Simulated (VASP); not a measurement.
Computed with PBE GGA, VASP's PBE PAW potentials (set 64) (plane waves; VASP 6.6.1).

A VASP calculation is set up with these files.

### INCAR
```
ALGO = Normal
EDIFF = 1E-6
ENCUT = 400
GGA = PE
ISIF = 2
ISMEAR = 1
ISPIN = 2
LASPH = .TRUE.
LCHARG = .FALSE.
LMAXMIX = 4
LORBIT = 10
LREAL = .FALSE.
LWAVE = .FALSE.
MAGMOM = 1.5 -1.5
NELM = 100
PREC = Accurate
SIGMA = 0.1
SYSTEM = Cr
```

**KPOINTS**
```
K-points
0
Gamma
8 8 7
0 0 0
```

**POSCAR**
```
Cr
1
    2.8159650000     0.0000000000     0.0000000000
    0.0000000000     2.8441290000     0.0000000000
    0.0000000000     0.0000000000     2.8880030000
Cr
2
Direct
  0.0000000000   0.0000000000   0.0000000000
  0.5085770000   0.5000000000   0.5000000000
```

POTCAR, in this order: Cr_pv (PBE.64 set). Program: vasp_std.

### Question
What will the output report for the number of irreducible k-points (NKPTS), number of bands (NBANDS), largest plane-wave count, number of space-group operations, FFT grid (NGX, NGY, NGZ)?

### Answer

```
Item                                           Value
--------------------------------------  ------------
number of irreducible k-points (NKPTS)           100
number of bands (NBANDS)                          16
largest plane-wave count                         437
number of space-group operations                   8
FFT grid (NGX, NGY, NGZ)                18 × 20 × 20
```

The crystal is antiferromagnetic Cr in a distorted bcc cell: the three edges are strained to different lengths and the second atom is moved off the body centre along the first axis, which lowers the symmetry to Pmmn. The cell was not relaxed at this level. The k-mesh is coarse (spacing up to 0.31 per Å, 2π included), which matters for energies and forces but not for the counts above. The run is one of a series of settings (KPOINTS 8×8×7 Γ-centred mesh against the base run), some of them coarse on purpose.
